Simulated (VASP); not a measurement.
These are PBE GGA, VASP's PBE PAW potentials (set 64) (plane waves; VASP) values and carry that method's errors.

VASP input:

**KPOINTS**
```
Automatic mesh
0
Gamma
4 4 4
0 0 0
```

POSCAR:
```
Mg2Ge
4.5032730
  0.0000000000   0.7071068088   0.7071068088
  0.7071068088   0.0000000000   0.7071068088
  0.7071068088   0.7071068088   0.0000000000
Mg Ge
2 1
Cart
  1.0606602131   1.0606602131   1.0606602131
  0.3535534044   0.3535534044   0.3535534044
  0.0000000000   0.0000000000   0.0000000000
```

**INCAR**
```
SYSTEM = Mg2Ge
PREC = Normal
ENCUT = 500
EDIFF = 1E-8
NELM = 1
ALGO = Exact
LREAL = .FALSE.
LASPH = .TRUE.
ISMEAR = 0
SIGMA = 0.01
GGA = PE
LWAVE = .TRUE.
LCHARG = .FALSE.
NBANDS = 132
LOPTICS = .TRUE.
```

POTCAR, in this order: Mg_sv_GW Ge_d_GW (PBE.64 set). Program: vasp_std. Read from the step before: WAVECAR.

What VASP printed:

OSZICAR:
```
       N       E                     dE             d eps       ncg     rms          rms(c)
DIA:   1    -0.364499861391E+02   -0.36450E+02    0.00000E+00     0   0.000E+00
   1 F= -.36449986E+02 E0= -.36449986E+02  d E =-.160940E-12
 imaginary and real dielectric function
```

File OUTCAR:
```


 plasma frequency squared (from intraband transitions) (eV^2)
  --------------------------------------------------------------------------------------
       0.000       0.000       0.000
       0.000       0.000      -0.000
       0.000      -0.000       0.000

 plasma frequency squared (from interband transitions, int dw w eps(2)(w)) (eV^2)
  --------------------------------------------------------------------------------------
     470.755       0.000      -0.000      -0.000      -0.000      -0.000
      -0.000       0.000     470.755       0.000       0.000       0.000
      -0.000       0.000       0.000      -0.000     470.755       0.000
```
(Selected blocks of OUTCAR.)

File OUTCAR:
```
 val. band max:        3.2331723772   @ k =   0.0000   0.0000   0.0000

 cond. band min:       3.3365589374   @ k =   0.5000   0.5000   0.0000



 k-point     1 :       0.0000    0.0000    0.0000
  band No.  band energies     occupation
      1     -72.9168      2.00000
      2     -72.9157      2.00000
      3     -39.6822      2.00000
      4     -39.6821      2.00000
      5     -39.6821      2.00000
      6     -39.6681      2.00000
      7     -39.6680      2.00000
      8     -39.6680      2.00000
      9     -20.4216      2.00000
     10     -20.4216      2.00000
     11     -20.4216      2.00000
     12     -20.4037      2.00000
     13     -20.4037      2.00000
     14      -6.5434      2.00000
     15       3.2332      2.00000
     16       3.2332      2.00000
     17       3.2332      2.00000
     18       4.3077      0.00000
     19       6.0399      0.00000
     20       6.0399      0.00000
     21       6.0399      0.00000
     22       9.3162      0.00000
     23       9.3162      0.00000
     24       9.3956      0.00000
     25      10.2957      0.00000
     26      10.2957      0.00000
     27      10.2958      0.00000
     28      14.1201      0.00000
     29      21.3876      0.00000
     30      21.3876      0.00000
     31      21.3877      0.00000
     32      22.3494      0.00000
     33      22.3496      0.00000
     34      22.3496      0.00000
     35      23.4850      0.00000
     36      23.4850      0.00000
     37      24.1327      0.00000
     38      24.1328      0.00000
     39      24.1328      0.00000
     40      28.6909      0.00000
     41      28.6909      0.00000
     42      31.0366      0.00000
     43      31.0366      0.00000
     44      31.0367      0.00000
     45      32.9692      0.00000
     46      32.9693      0.00000
     47      32.9693      0.00000
     48      33.0499      0.00000
     49      34.8970      0.00000
     50      34.8970      0.00000
     51      34.8971      0.00000
     52      35.1997      0.00000
...
```

The density is held fixed in this step, so its total energy and stress have no physical meaning.

The structure comes from a computed database's Mg2Ge entry (Fm-3m); how it stands against other phases isn't given here. The cell was not relaxed at this level. The k-mesh is coarse (spacing up to 0.43 per Å, 2π included), so the numbers may not be converged in it.
